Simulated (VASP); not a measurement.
Input:

```
CELL_PARAMETERS angstrom
      3.00252     0.00000     0.00000
      0.00000     4.90310     0.00000
      0.00000     0.00000    24.80902
ATOMIC_POSITIONS crystal
  Li 0.50000 0.50000 0.32884
  Li 0.83333 0.00000 0.38590
  Li 0.16667 0.50000 0.44295
  Li 0.50000 0.00000 0.50000
  Li 0.83333 0.50000 0.55705
  Li 0.16667 0.00000 0.61410
  Li 0.50000 0.50000 0.67116
```

Computed with r2SCAN meta-GGA, VASP's PBE PAW potentials (set 64) (plane waves; VASP). Settings: PREC = Normal, EDIFF = 1E-5, 450 eV cut-off, 9×6×1 Γ-centred mesh, first-order Methfessel-Paxton smearing of 0.10 eV, potentials Li_sv.

Q: The ions are relaxed. Give the cell that the relaxation ends in.

A: 
```
CELL_PARAMETERS angstrom
      3.00252     0.00000     0.00000
      0.00000     4.90310     0.00000
      0.00000     0.00000    24.80902
ATOMIC_POSITIONS crystal
  Li 0.47427 0.50000 0.32998
  Li 0.83410 0.00000 0.38585
  Li 0.16726 0.50000 0.44251
  Li 0.50000 0.00000 0.50000
  Li 0.83274 0.50000 0.55749
  Li 0.16590 0.00000 0.61415
  Li 0.52573 0.50000 0.67002
```

Q: How much energy does the relaxation gain?

A: The energy (σ→0) changes by -3.1 meV/atom, in 14 ionic steps.

The cell is a thin slab with vacuum, built from Li (bcc): (211) face. VASP warned that the highest band is occupied, so more bands are needed.
